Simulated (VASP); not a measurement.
Calculation: PBE GGA, VASP's PBE PAW potentials (set 64) (plane waves; VASP 6.6.1).

VASP input:

### POSCAR
```
LiCoO2
4.6364870
  0.3031670314   0.1750335976   1.0000000000
 -0.3031670314   0.1750335976   1.0000000000
  0.0000000000  -0.3500671953   1.0000000000
Li Co O
1 1 2
Cartesian
  0.0000000000   0.0000000000   0.0000000000
  0.0000000000   0.0000000000   1.5000000000
 -0.0000000000  -0.0000000000   0.7200300000
  0.0000000000  -0.0000000000   2.2799700000
```

File KPOINTS:
```
Regular mesh
0
Gamma
  7 7 7
```

INCAR:
```
SYSTEM  =  LiCoO2
PREC  =  Accurate; ENCUT  =  520; LREAL  =  .FALSE.
LASPH  =  .TRUE.
EDIFF  =  1E-6; NELM  =  100; ALGO  =  Normal
LMAXMIX  =  4
ISMEAR  =  0; SIGMA  =  0.05
GGA  =  PE
ISIF  =  2
LWAVE  =  .FALSE.; LCHARG  =  .FALSE.
```

POTCAR, in this order: Li_sv Co O (PBE.64 set). Program: vasp_std.

What VASP printed:

OUTCAR:
```
 ion  position               nearest neighbor table
   1  0.000  0.000  0.000-   4 2.08   4 2.08   3 2.08   3 2.08   4 2.08   3 2.08   2 2.83   2 2.83
                             2 2.83   2 2.83   2 2.83   2 2.83
   2  0.500  0.500  0.500-   3 1.92   3 1.92   4 1.92   4 1.92   3 1.92   4 1.92   1 2.83   1 2.83
                             1 2.83   1 2.83   1 2.83   1 2.83
   3  0.240  0.240  0.240-   2 1.92   2 1.92   2 1.92   1 2.08   1 2.08   1 2.08
   4  0.760  0.760  0.760-   2 1.92   2 1.92   2 1.92   1 2.08   1 2.08   1 2.08
  LATTYP: Found a trigonal (rhomboedric) cell.
 ALAT       =     4.9123727661
 COS(alpha) =     0.8362469084
 Subroutine PRICEL returns:
 Original cell was already a primitive cell.
 Subroutine GETGRP returns: Found 12 space group operations
The static configuration has the point symmetry D_3d.
The dynamic configuration has the point symmetry D_3d.
 Subroutine INISYM returns: Found 12 space group operations
 Subroutine IBZKPT returns following result:
 Found     44 irreducible k-points:

 Following reciprocal coordinates:
            Coordinates               Weight
  0.000000  0.000000  0.000000      1.000000
  0.142857  0.000000 -0.000000      6.000000
  0.285714  0.000000 -0.000000      6.000000
  0.428571  0.000000  0.000000      6.000000
...
```

**OSZICAR**
```
       N       E                     dE             d eps       ncg     rms          rms(c)
DAV:   1     0.173822840866E+03    0.17382E+03   -0.12247E+04  1408   0.177E+03
DAV:   2    -0.173637310980E+02   -0.19119E+03   -0.18599E+03  1672   0.359E+02
DAV:   3    -0.306983303532E+02   -0.13335E+02   -0.13254E+02  1672   0.111E+02
DAV:   4    -0.310909269412E+02   -0.39260E+00   -0.39236E+00  2176   0.178E+01
DAV:   5    -0.310984728413E+02   -0.75459E-02   -0.75457E-02  1752   0.198E+00    0.233E+01
DAV:   6    -0.308506733320E+02    0.24780E+00   -0.91889E+01  1832   0.127E+02    0.271E+01
DAV:   7    -0.250055953333E+02    0.58451E+01   -0.25881E+01  1608   0.148E+02    0.764E+00
DAV:   8    -0.248517538450E+02    0.15384E+00   -0.32593E+00  2112   0.255E+01    0.242E+00
DAV:   9    -0.248668435346E+02   -0.15090E-01   -0.21330E-01  2240   0.467E+00    0.115E+00
DAV:  10    -0.248606808644E+02    0.61627E-02   -0.39956E-02  2008   0.466E+00    0.265E-01
DAV:  11    -0.248600988556E+02    0.58201E-03   -0.59036E-03  2088   0.168E+00    0.108E-01
DAV:  12    -0.248600840919E+02    0.14764E-04   -0.71177E-04  2272   0.570E-01    0.432E-02
DAV:  13    -0.248600757668E+02    0.83252E-05   -0.16279E-04  2160   0.306E-01    0.239E-02
DAV:  14    -0.248600698016E+02    0.59652E-05   -0.24250E-05  2184   0.109E-01    0.340E-03
DAV:  15    -0.248600699536E+02   -0.15202E-06   -0.19069E-06  1344   0.171E-02
   1 F= -.24860070E+02 E0= -.24860070E+02  d E =-.246071E-17
```

File OUTCAR:
```
------------------------ aborting loop because EDIFF is reached ----------------------------------------
  FORCE on cell =-STRESS in cart. coord.  units (eV):
  Direction    XX          YY          ZZ          XY          YZ          ZX
  --------------------------------------------------------------------------------------
  Total        1.4016236      1.4016240      0.8057589      0.0000000     -0.0000000     -0.0000000
  in kB       70.7652735     70.7652981     40.6812136      0.0000000     -0.0000000     -0.0000000
  external PRESSURE =      60.7372617 kB  Pullay stress =       0.0000000 kB
  volume of cell :       31.73
      direct lattice vectors                 reciprocal lattice vectors
     1.405630000  0.811541000  4.636487000     0.355712385  0.205370606  0.071893512
    -1.405630000  0.811541000  4.636487000    -0.355712385  0.205370606  0.071893512
     0.000000000 -1.623082000  4.636487000     0.000000000 -0.410741211  0.071893512
 POSITION                                       TOTAL-FORCE (eV/Angst)
 -----------------------------------------------------------------------------------
      0.00000      0.00000      0.00000        -0.000000      0.000000      0.000000
      0.00000      0.00000      6.95473         0.000000      0.000000      0.000000
      0.00000      0.00000      3.33841        -0.000000     -0.000000      0.091040
      0.00000      0.00000     10.57105        -0.000000     -0.000000     -0.091040
 -----------------------------------------------------------------------------------
    total drift:                                0.000000      0.000000     -0.000000
  FREE ENERGIE OF THE ION-ELECTRON SYSTEM (eV)
  ---------------------------------------------------
  free  energy   TOTEN  =       -24.8600699536 eV

  energy  without entropy=      -24.8600699536  energy(sigma->0) =      -24.86006995
```
(Selected blocks of OUTCAR.)

**OUTCAR**
```
 val. band max:        6.5022887243   @ k =  -0.4286   0.4286   0.4286

 cond. band min:       7.6223075910   @ k =  -0.4286   0.2857   0.2857


 Fermi energy:         6.7892701610

 k-point     1 :       0.0000    0.0000    0.0000
  band No.  band energies     occupation
      1     -38.2709      2.00000
      2     -13.7244      2.00000
      3     -11.9452      2.00000
      4      -0.5714      2.00000
      5       1.2579      2.00000
      6       1.2579      2.00000
      7       4.2892      2.00000
      8       4.3667      2.00000
      9       4.3667      2.00000
     10       5.2516      2.00000
     11       5.2516      2.00000
     12       6.2235      2.00000
     13       8.5306      0.00000
     14       8.5306      0.00000
     15      12.4451      0.00000
     16      14.3657      0.00000

 k-point     2 :       0.1429    0.0000   -0.0000
  band No.  band energies     occupation
      1     -38.2639      2.00000
      2     -13.4873      2.00000
      3     -11.9128      2.00000
      4      -0.2839      2.00000
      5       0.8937      2.00000
      6       1.3579      2.00000
      7       3.0770      2.00000
      8       3.7498      2.00000
      9       4.3795      2.00000
     10       5.5216      2.00000
     11       5.7676      2.00000
     12       6.3211      2.00000
     13       8.0391      0.00000
     14       8.3982      0.00000
     15      13.2372      0.00000
     16      15.4003      0.00000

 k-point     3 :       0.2857    0.0000   -0.0000
  band No.  band energies     occupation
      1     -38.2480      2.00000
      2     -12.8864      2.00000
      3     -11.8609      2.00000
      4       0.1820      2.00000
      5       0.6280      2.00000
      6       1.2223      2.00000
      7       1.5111      2.00000
      8       3.1594      2.00000
      9       3.7429      2.00000
     10       5.5167      2.00000
     11       6.0660      2.00000
     12       6.4004      2.00000
     13       7.8616      0.00000
...
```

The structure comes from a computed database's LiCoO2 entry (R-3m); how it stands against other phases isn't given here. The cell was not relaxed at this level. The run is not spin-polarised, so no magnetic state was tried.
